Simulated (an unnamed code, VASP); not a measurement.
# Cross-check of Ag2Ir (Ag-Ir-Ag stack, (100) layers) between VASP and the unnamed code

Aim: how closely do two programs agree when they are given the same cell, functional and k mesh? The cell is taken from a series of runs on this material, whose earlier steps may have relaxed, scaled, displaced or heated it; both programs get it as it stands.

Method: plane waves, with VASP 6.6.1 beside it; PBE, in the unnamed code.

## 1. The starting structure

The cell holds 3 atoms: 2 Ag and 1 Ir. Cell: a = 2.719 Å, b = 2.719 Å, c = 32.545 Å, α = 90.0°, β = 90.0°, γ = 90.0°. It derives from Ag2Ir. Vacuum lies along c.

Coordinates:

```xyz
3
Lattice="2.7188 0.0000 0.0000 0.0000 2.7188 0.0000 0.0000 0.0000 32.5454" Properties=species:S:1:pos:R:3
Ag    0.0000    0.0000    5.2727
Ag    0.0000    0.0000    9.5673
Ir    1.3594    1.3594    7.4200
```

## 2. VASP: zone-centre phonons, PBE

Second derivatives magnify differences that forces hide, and they need a tight electronic threshold.

Lines of VASP's logs that name or quote its potential files are left out.

INCAR reads:

```
SYSTEM = Ag2Ir
PREC = Accurate
ENCUT = 500
EDIFF = 1E-08
NELM = 120
ISMEAR = 1
SIGMA = 0.2
LREAL = .FALSE.
ALGO = Normal
GGA = PE
NBANDS = 21
LASPH = .TRUE.
LORBIT = 11
LWAVE = .FALSE.
LCHARG = .FALSE.
ISIF = 2
IBRION = 8
GGA_COMPAT = .FALSE.
NELMDL = -8
KPAR = 2
```

POSCAR reads:

```
Ag2Ir
1.0
    2.7188398556      0.0000000000      0.0000000000
    0.0000000000      2.7188398556      0.0000000000
    0.0000000000      0.0000000000     32.5454126111
Ag Ir
2 1
Direct
    0.0000000000      0.0000000000      0.1620098765
    0.0000000000      0.0000000000      0.2939683647
    0.5000000000      0.5000000000      0.2279891206
```

KPOINTS reads:

```
Automatic mesh
0
Gamma
6 6 1
0 0 0
```

The projector-augmented-wave data sets are Ag and Ir (PBE family, release 64).

The run is started by

```console
$ mpirun -np 2 vasp_std
```

Numbers of over 12 decimals in the logs are rounded to 6 here.

What it wrote:

```text
[banner, memory and clock lines left out]
running    2 mpi-ranks, on    1 nodes
 distrk:  each k-point on    1 cores,    2 groups
 distr:  one band on    1 cores,    1 groups

 POSCAR found type information on POSCAR AgIr
 POSCAR found :  2 types and       3 ions
 LDA part: xc-table for (Slater+PW92), standard interpolation
 POSCAR, INCAR and KPOINTS ok, starting setup
 FFT: planning ... GRIDC
 FFT: planning ... GRID_SOFT
 FFT: planning ... GRID
 WAVECAR not read
 entering main loop
       N       E                     dE             d eps       ncg     rms          rms(c)
DAV:   1     0.211065295878E+03    0.21107E+03   -0.11368E+04   420   0.109E+03
DAV:   2    -0.327913106955E+01   -0.21434E+03   -0.20260E+03   538   0.268E+02
DAV:   3    -0.130229469550E+02   -0.97438E+01   -0.91954E+01   511   0.604E+01
DAV:   4    -0.131819080393E+02   -0.15896E+00   -0.15790E+00   518   0.844E+00
DAV:   5    -0.131845255408E+02   -0.26175E-02   -0.26158E-02   531   0.930E-01
DAV:   6    -0.131846205468E+02   -0.95006E-04   -0.94998E-04   575   0.153E-01
DAV:   7    -0.131846245573E+02   -0.40105E-05   -0.40106E-05   531   0.252E-02
DAV:   8    -0.131846248221E+02   -0.26484E-06   -0.26480E-06   528   0.529E-03    0.123E+01
DAV:   9    -0.123263296524E+02    0.85830E+00   -0.29029E+00   475   0.193E+01    0.748E+00
DAV:  10    -0.123882557493E+02   -0.61926E-01   -0.13234E+00   524   0.156E+01    0.362E+00
DAV:  11    -0.122579075953E+02    0.13035E+00   -0.78753E-01   534   0.137E+01    0.160E+00
DAV:  12    -0.122320867358E+02    0.25821E-01   -0.13084E-01   521   0.462E+00    0.445E-01
DAV:  13    -0.122274444448E+02    0.46423E-02   -0.17700E-02   608   0.170E+00    0.299E-01
DAV:  14    -0.122261890859E+02    0.12554E-02   -0.29051E-03   490   0.767E-01    0.604E-02
[...]
DAV:  23    -0.122262186498E+02   -0.66989E-05   -0.20647E-07   386   0.146E-03    0.227E-04
DAV:  24    -0.122262205018E+02   -0.18521E-05   -0.29593E-08   345   0.684E-04    0.150E-04
DAV:  25    -0.122262212490E+02   -0.74724E-06   -0.11278E-08   332   0.272E-04    0.668E-05
DAV:  26    -0.122262214413E+02   -0.19224E-06   -0.25087E-09   339   0.225E-04    0.214E-05
DAV:  27    -0.122262215066E+02   -0.65279E-07   -0.43680E-10   318   0.101E-04    0.203E-05
DAV:  28    -0.122262215414E+02   -0.34882E-07   -0.24659E-10   270   0.540E-05    0.962E-06
DAV:  29    -0.122262215543E+02   -0.12856E-07   -0.51623E-11   290   0.485E-05    0.591E-06
DAV:  30    -0.122262215602E+02   -0.58885E-08   -0.23297E-13   315   0.302E-05
   1 F= -.12226222E+02 E0= -.12226294E+02  d E =0.216070E-03
 Linear response reoptimize wavefunctions to high precision
DAV:   1    -0.122262215660E+02   -0.58167E-08   -0.21610E-12   305   0.255E-05
DAV:   2    -0.122262215660E+02    0.36380E-11    0.31849E-11   275   0.111E-05
 Linear response DOF=           4
 Linear response progress:
  Degree of freedom:   1/  4
       N       E                     dE             d eps       ncg     rms          rms(c)
RMM:   1    -0.286991168148E+00   -0.28699E+00   -0.19701E-01  1154   0.351E+00
RMM:   2    -0.286198301291E+00    0.79287E-03   -0.17595E-03   989   0.407E-01    0.616E-02
RMM:   3    -0.285838461233E+00    0.35984E-03   -0.11967E-04  1000   0.792E-02    0.352E-02
RMM:   4    -0.285498509340E+00    0.33995E-03   -0.20036E-04  1021   0.840E-02    0.811E-03
RMM:   5    -0.285492124215E+00    0.63851E-05   -0.50438E-06  1015   0.164E-02    0.391E-03
RMM:   6    -0.285433828709E+00    0.58296E-04   -0.12031E-07  1028   0.442E-03    0.202E-03
RMM:   7    -0.285427833873E+00    0.59948E-05   -0.21571E-07   953   0.216E-03    0.450E-04
RMM:   8    -0.285423554044E+00    0.42798E-05   -0.14705E-08  1071   0.842E-04    0.146E-04
RMM:   9    -0.285422196562E+00    0.13575E-05    0.17743E-09  1103   0.198E-04    0.650E-05
RMM:  10    -0.285421356128E+00    0.84043E-06   -0.11815E-09  1092   0.850E-05    0.276E-05
RMM:  11    -0.285421140728E+00    0.21540E-06    0.26532E-09  1097   0.397E-05    0.111E-05
RMM:  12    -0.285421165531E+00   -0.24802E-07   -0.36207E-10  1099   0.206E-05    0.387E-06
RMM:  13    -0.285421170409E+00   -0.48780E-08    0.11214E-10  1034   0.139E-05    0.117E-06
 first order change of Fermi-energy  -0.59004E-03
 force on displaced ion       1 direction 1 :  -1.550   0.000  -0.001
 Linear response progress:
  Degree of freedom:   2/  4
       N       E                     dE             d eps       ncg     rms          rms(c)
RMM:   1    -0.343702435174E+00   -0.34370E+00   -0.21209E-01   736   0.365E+00
RMM:   2    -0.341980304612E+00    0.17221E-02   -0.27217E-03   625   0.456E-01    0.168E-01
RMM:   3    -0.342060325913E+00   -0.80021E-04   -0.48417E-04   603   0.170E-01    0.121E-01
RMM:   4    -0.341884173479E+00    0.17615E-03   -0.27836E-04   583   0.141E-01    0.947E-02
RMM:   5    -0.342003800711E+00   -0.11963E-03   -0.15490E-04   647   0.900E-02    0.163E-02
RMM:   6    -0.341971253392E+00    0.32547E-04   -0.16592E-05   634   0.269E-02    0.751E-03
RMM:   7    -0.341942739695E+00    0.28514E-04   -0.22171E-06   673   0.907E-03    0.374E-03
RMM:   8    -0.341906078360E+00    0.36661E-04   -0.81201E-07   665   0.552E-03    0.117E-03
RMM:   9    -0.341898027615E+00    0.80507E-05   -0.16435E-08   647   0.150E-03    0.236E-04
RMM:  10    -0.341896218891E+00    0.18087E-05   -0.94651E-09   674   0.510E-04    0.154E-04
RMM:  11    -0.341893341348E+00    0.28775E-05   -0.95644E-09   645   0.347E-04    0.106E-04
RMM:  12    -0.341893319001E+00    0.22347E-07   -0.30649E-09   694   0.180E-04    0.534E-05
RMM:  13    -0.341893097594E+00    0.22141E-06   -0.36200E-09   706   0.125E-04    0.283E-05
RMM:  14    -0.341893046053E+00    0.51542E-07   -0.13761E-09   721   0.829E-05    0.120E-05
RMM:  15    -0.341893105442E+00   -0.59389E-07    0.32107E-10   727   0.436E-05    0.839E-06
RMM:  16    -0.341893103418E+00    0.20235E-08    0.11950E-09   745   0.414E-05    0.467E-06
 first order change of Fermi-energy   0.40663E+00
 force on displaced ion       1 direction 3 :   0.000   0.000  -4.195
 Linear response progress:
  Degree of freedom:   3/  4
       N       E                     dE             d eps       ncg     rms          rms(c)
RMM:   1    -0.179463731270E+00   -0.17946E+00   -0.15179E-01  1180   0.217E+00
RMM:   2    -0.178072934432E+00    0.13908E-02   -0.41425E-03   950   0.396E-01    0.103E-01
RMM:   3    -0.177558586802E+00    0.51435E-03   -0.26882E-04   938   0.103E-01    0.580E-02
RMM:   4    -0.177220962023E+00    0.33762E-03   -0.50865E-04   982   0.106E-01    0.132E-02
RMM:   5    -0.177216984119E+00    0.39779E-05   -0.13496E-05   998   0.235E-02    0.762E-03
RMM:   6    -0.177164193582E+00    0.52791E-04   -0.10711E-06   953   0.696E-03    0.228E-03
RMM:   7    -0.177158777899E+00    0.54157E-05   -0.15445E-07  1024   0.305E-03    0.119E-03
RMM:   8    -0.177154084580E+00    0.46933E-05   -0.12347E-07   986   0.188E-03    0.240E-04
RMM:   9    -0.177152322150E+00    0.17624E-05   -0.72255E-09  1071   0.527E-04    0.809E-05
RMM:  10    -0.177152597631E+00   -0.27548E-06    0.33360E-10  1056   0.838E-05    0.466E-05
RMM:  11    -0.177152922755E+00   -0.32512E-06   -0.56869E-10  1011   0.697E-05    0.796E-06
RMM:  12    -0.177152969533E+00   -0.46778E-07   -0.68485E-10  1079   0.260E-05    0.341E-06
RMM:  13    -0.177152949194E+00    0.20338E-07   -0.21450E-09  1002   0.137E-05    0.934E-07
RMM:  14    -0.177152943731E+00    0.54634E-08    0.80018E-10   718   0.115E-05    0.258E-07
 first order change of Fermi-energy  -0.38720E-03
 force on displaced ion       3 direction 1 :  -2.973   0.000   0.000
 Linear response progress:
  Degree of freedom:   4/  4
       N       E                     dE             d eps       ncg     rms          rms(c)
RMM:   1    -0.252777165423E+00   -0.25278E+00   -0.15263E-01   843   0.231E+00
RMM:   2    -0.248380321735E+00    0.43968E-02   -0.50272E-03   601   0.459E-01    0.202E-01
RMM:   3    -0.248210906109E+00    0.16942E-03   -0.19685E-04   672   0.111E-01    0.129E-01
RMM:   4    -0.248453496260E+00   -0.24259E-03   -0.22177E-04   697   0.745E-02    0.312E-02
RMM:   5    -0.248352679480E+00    0.10082E-03   -0.86497E-05   702   0.482E-02    0.115E-02
RMM:   6    -0.248332108722E+00    0.20571E-04   -0.17091E-06   632   0.855E-03    0.520E-03
RMM:   7    -0.248290707764E+00    0.41401E-04   -0.28497E-06   662   0.893E-03    0.943E-04
RMM:   8    -0.248293440156E+00   -0.27324E-05   -0.13897E-07   635   0.238E-03    0.349E-04
RMM:   9    -0.248290948960E+00    0.24912E-05   -0.40533E-08   690   0.460E-04    0.200E-04
RMM:  10    -0.248289435588E+00    0.15134E-05   -0.42926E-08   654   0.273E-04    0.126E-04
RMM:  11    -0.248288503490E+00    0.93210E-06   -0.52985E-08   677   0.230E-04    0.715E-05
RMM:  12    -0.248289168746E+00   -0.66526E-06   -0.59815E-08   700   0.130E-04    0.357E-05
RMM:  13    -0.248289308979E+00   -0.14023E-06   -0.54848E-08   744   0.134E-04    0.252E-05
RMM:  14    -0.248289204252E+00    0.10473E-06   -0.30601E-08   728   0.550E-05    0.136E-05
RMM:  15    -0.248289047737E+00    0.15651E-06   -0.18789E-08   725   0.636E-05    0.107E-05
RMM:  16    -0.248289089385E+00   -0.41648E-07   -0.14616E-08   744   0.429E-05    0.458E-06
RMM:  17    -0.248289120171E+00   -0.30785E-07    0.16422E-08   709   0.223E-05    0.159E-06
RMM:  18    -0.248289122790E+00   -0.26191E-08    0.25642E-09   635   0.174E-05    0.131E-06
 first order change of Fermi-energy   0.13127E-03
 force on displaced ion       3 direction 3 :  -0.000  -0.000  -8.475
 Linear response finished
```

OUTCAR, selected parts (step 2):

```text
ion  position               nearest neighbor table
   1  0.000  0.000  0.162-   3 2.88   3 2.88   3 2.88   3 2.88
   2  0.000  0.000  0.294-   3 2.88   3 2.88   3 2.88   3 2.88
   3  0.500  0.500  0.228-   1 2.88   2 2.88   1 2.88   2 2.88   1 2.88   2 2.88   1 2.88   2 2.88

  LATTYP: Found a simple tetragonal cell.
 ALAT       =     2.7188398556
 C/A-ratio  =    11.9703308542

 Subroutine GETGRP returns: Found 16 space group operations
 (whereof  8 operations were pure point group operations)

The static configuration has the point symmetry C_4v.
 The point group associated with its full space group is D_4h.

 Found     10 irreducible k-points:

   k-points           NKPTS =     10   k-points in BZ     NKDIM =     10   number of bands    NBANDS=     21

   dimension x,y,z NGX =    20 NGY =   20 NGZ =  240
   dimension x,y,z NGXF=    40 NGYF=   40 NGZF=  480

   ENCUT  =  500.0 eV  36.75 Ry    6.06 a.u.   4.96  4.96 59.34*2*pi/ulx,y,z

   NELECT =      31.0000    total number of electrons

 k-points in reciprocal lattice and weights: Automatic mesh
   0.00000000  0.00000000  0.00000000       0.028
   0.16666667  0.00000000  0.00000000       0.111
   0.33333333  0.00000000  0.00000000       0.111
   0.50000000  0.00000000  0.00000000       0.056
   0.16666667  0.16666667  0.00000000       0.111
   0.33333333  0.16666667  0.00000000       0.222
   0.50000000  0.16666667  0.00000000       0.111
   0.33333333  0.33333333  0.00000000       0.111
   0.50000000  0.33333333  0.00000000       0.111
   0.50000000  0.50000000  0.00000000       0.028

 average (electrostatic) potential at core
       1 -80.7880       2 -80.7880       3 -59.7655

  Total        0.2828937      0.2828937     -0.0960097      0.0000000      0.0000000     -0.0000000
  in kB        1.8839821      1.8839821     -0.6393941      0.0000000      0.0000000     -0.0000000
  external PRESSURE =       1.0428567 kB  Pullay stress =       0.0000000 kB

  energy-cutoff  :      500.00
  volume of cell :      240.58
      direct lattice vectors                 reciprocal lattice vectors
     2.718839856  0.000000000  0.000000000     0.367803936  0.000000000  0.000000000
     0.000000000  2.718839856  0.000000000     0.000000000  0.367803936  0.000000000
     0.000000000  0.000000000 32.545412611     0.000000000  0.000000000  0.030726297

 POSITION                                       TOTAL-FORCE (eV/Angst)
 -----------------------------------------------------------------------------------
      0.00000      0.00000      5.27268        -0.000000      0.000000      0.017946
      0.00000      0.00000      9.56732         0.000000      0.000000     -0.017946
      1.35942      1.35942      7.42000        -0.000000      0.000000     -0.000000
 -----------------------------------------------------------------------------------
    total drift:                               -0.000000      0.000000      0.000020

 Eigenvectors and eigenvalues of the dynamical matrix
 ----------------------------------------------------

   1 f  =    4.512784 THz    28.354660 2PiTHz  150.530281 cm-1    18.663368 meV
             X         Y         Z           dx          dy          dz
      0.000000  0.000000  5.272678     0.000000    0.000000   -0.485215
      0.000000  0.000000  9.567322     0.000000    0.000000   -0.485215
      1.359420  1.359420  7.420000    -0.000000    0.000000    0.727416

   2 f  =    3.069148 THz    19.284025 2PiTHz  102.375756 cm-1    12.692970 meV
             X         Y         Z           dx          dy          dz
      0.000000  0.000000  5.272678    -0.000000   -0.000000   -0.707107
      0.000000  0.000000  9.567322    -0.000000    0.000000    0.707107
      1.359420  1.359420  7.420000     0.000000    0.000000    0.000000

   3 f  =    2.675776 THz    16.812395 2PiTHz   89.254275 cm-1    11.066115 meV
             X         Y         Z           dx          dy          dz
      0.000000  0.000000  5.272678    -0.440588   -0.204694    0.000000
      0.000000  0.000000  9.567322    -0.440588   -0.204694   -0.000000
      1.359420  1.359420  7.420000     0.658966    0.306151    0.000000

   4 f  =    2.675776 THz    16.812395 2PiTHz   89.254275 cm-1    11.066115 meV
             X         Y         Z           dx          dy          dz
      0.000000  0.000000  5.272678    -0.204694    0.440588    0.000000
      0.000000  0.000000  9.567322    -0.204694    0.440588   -0.000000
      1.359420  1.359420  7.420000     0.306151   -0.658966    0.000000

   5 f  =    1.908566 THz    11.991871 2PiTHz   63.662894 cm-1     7.893189 meV
             X         Y         Z           dx          dy          dz
      0.000000  0.000000  5.272678     0.338314   -0.620921    0.000000
      0.000000  0.000000  9.567322    -0.338314    0.620921   -0.000000
      1.359420  1.359420  7.420000    -0.000000   -0.000000    0.000000

   6 f  =    1.908566 THz    11.991871 2PiTHz   63.662894 cm-1     7.893189 meV
             X         Y         Z           dx          dy          dz
      0.000000  0.000000  5.272678     0.620921    0.338314   -0.000000
      0.000000  0.000000  9.567322    -0.620921   -0.338314    0.000000
      1.359420  1.359420  7.420000    -0.000000   -0.000000    0.000000

   7 f/i=    0.001409 THz     0.008853 2PiTHz    0.046999 cm-1     0.005827 meV
             X         Y         Z           dx          dy          dz
      0.000000  0.000000  5.272678    -0.000000    0.000000    0.514360
      0.000000  0.000000  9.567322    -0.000000    0.000000    0.514360
      1.359420  1.359420  7.420000     0.000000    0.000000    0.686197

   8 f/i=    0.002297 THz     0.014436 2PiTHz    0.076636 cm-1     0.009502 meV
             X         Y         Z           dx          dy          dz
      0.000000  0.000000  5.272678    -0.015396    0.513561   -0.000000
      0.000000  0.000000  9.567322    -0.015396    0.513561   -0.000000
      1.359420  1.359420  7.420000    -0.020587    0.686740    0.000000

   9 f/i=    0.002297 THz     0.014436 2PiTHz    0.076636 cm-1     0.009502 meV
             X         Y         Z           dx          dy          dz
      0.000000  0.000000  5.272678    -0.513561   -0.015396   -0.000000
      0.000000  0.000000  9.567322    -0.513561   -0.015396    0.000000
      1.359420  1.359420  7.420000    -0.686740   -0.020587    0.000000

 ELASTIC MODULI CONTR FROM IONIC RELAXATION (kBar)
 Direction    XX          YY          ZZ          XY          YZ          ZX
 --------------------------------------------------------------------------------
 XX        -171.0236   -171.0236   -210.4834      0.0000      0.0000     -0.0000
 YY        -171.0236   -171.0236   -210.4834      0.0000      0.0000     -0.0000
 ZZ        -210.4834   -210.4834   -259.0476      0.0000      0.0000     -0.0000
 XY           0.0000      0.0000      0.0000      0.0000      0.0000      0.0000
 YZ           0.0000      0.0000      0.0000      0.0000    -65.2901     -0.0000
 ZX          -0.0000     -0.0000     -0.0000      0.0000     -0.0000    -56.0585
 --------------------------------------------------------------------------------
```

(Continued in part 2 of 2.)

[Lines on the potential files, build, host, timing and source positions are cut from VASP's logs without a mark.]

[Logs are printed without paths, hosts, clocks, repeated set-up lines and the standing remarks that a program may print on its own settings, such as how far it seeks lower states.]

[Hosts, paths, dates, database ids (printed as entryN), source tags and the programs' standing remarks are cut or masked in the printed files.]

[VASP runs that did not converge can be left out without a line of their own.]
